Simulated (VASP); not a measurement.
VASP runs on CsSnBr$_{3}$ (space group Pm-3m) share one base input (HSE06 screened hybrid, plane waves, VASP's PBE PAW potentials (set 64)) and change the settings named in each case.

INCAR:
```
# general
SYSTEM   = CsSnBr3
PREC     = Accurate
ENCUT    = 300
LREAL    = F   # projection in real space or not
LASPH    = T   # aspherical one-centre terms
ISYM     = 3

# electronic loop
EDIFF    = 1E-6   # SCF stop (eV)
NELM     = 100
ALGO     = Normal   # blocked Davidson
LMAXMIX  = 4

# smearing
ISMEAR   = 0   # Gaussian
SIGMA    = 0.01   # width (eV)

# functional
GGA      = PE   # PBE
LHFCALC  = T
AEXX     = 0.25
HFSCREEN = 0.2
PRECFOCK = Fast

# ions
ISIF     = 2   # forces and stress, cell fixed

# output
LWAVE    = F
LCHARG   = F
```

**POSCAR**
```
CsSnBr3
1
    5.9114140000     0.0000000000     0.0000000000
    0.0000000000     5.9114140000     0.0000000000
    0.0000000000     0.0000000000     5.9114140000
Cs Sn Br
1 1 3
Direct
  0.0000000000   0.0000000000   0.0000000000
  0.5000000000   0.5000000000   0.5000000000
  0.5000000000   0.0000000000   0.5000000000
  0.0000000000   0.5000000000   0.5000000000
  0.5000000000   0.5000000000   0.0000000000
```

### KPOINTS
```
Automatic mesh
0
Gamma
3 3 3
0 0 0
```

POTCAR, in this order: Cs_sv Sn_d Br (PBE.64 set). Program: vasp_std.

```json
[
 {"change": "base run", "E(σ→0) (eV/atom)": "-3.7967", "pressure (GPa)": "-0.96"},
 {"change": "AEXX removed, HFSCREEN removed, ISYM removed, LHFCALC removed, PRECFOCK removed", "E(σ→0) (eV/atom)": "-3.1958", "pressure (GPa)": "-0.57"},
 {"change": "HFRCUT = -1, HFSCREEN removed", "E(σ→0) (eV/atom)": "-4.1156", "pressure (GPa)": "[?]"},
 {"change": "KPOINTS 1×1×1 Γ-centred mesh", "E(σ→0) (eV/atom)": "-4.6290", "pressure (GPa)": "-3.44"},
 {"change": "KPOINTS 2×2×2 Γ-centred mesh", "E(σ→0) (eV/atom)": "-3.6306", "pressure (GPa)": "0.75"},
 {"change": "ENCUT = 270", "E(σ→0) (eV/atom)": "-3.7963", "pressure (GPa)": "-0.92"},
 {"change": "ENCUT = 210", "E(σ→0) (eV/atom)": "-3.7914", "pressure (GPa)": "-2.90"},
 {"change": "KPOINTS 2×2×2 Γ-centred mesh", "E(σ→0) (eV/atom)": "-3.6306", "pressure (GPa)": "0.75"},
 {"change": "EDIFF = 1E-04", "E(σ→0) (eV/atom)": "-3.7967", "pressure (GPa)": "-0.92"}
]
```

Question: Some entries are withheld; supply them.

Answer: 
- HFRCUT = -1, HFSCREEN removed, pressure (GPa): -1.03

The pressures hold for the mesh named and aren't converged values: under HSE06 the pressure goes from 0.75 GPa on the 2×2×2 mesh to -0.96 GPa on the 3×3×3 one, far more than the step from HSE06 to PBE0 (HFRCUT = -1, HFSCREEN removed) on the 3×3×3 mesh. Energies of different potentials or functionals have different zeros.  Unless said otherwise, spin-orbit coupling is left out, though it shifts the bands of the heavy elements here.

Left out are runs that ran out of time, are held back, or changed the cell or the kind of run, fixed moments of cells without a moment, rows past the twelfth, gaps on odd meshes, pressures of charged cells and columns that move by less than the noise.

The structure comes from a computed database's CsSnBr3 entry; how it stands against other phases isn't given here. The cell was not relaxed at this level, its lattice was scaled by up to 2.5 %.
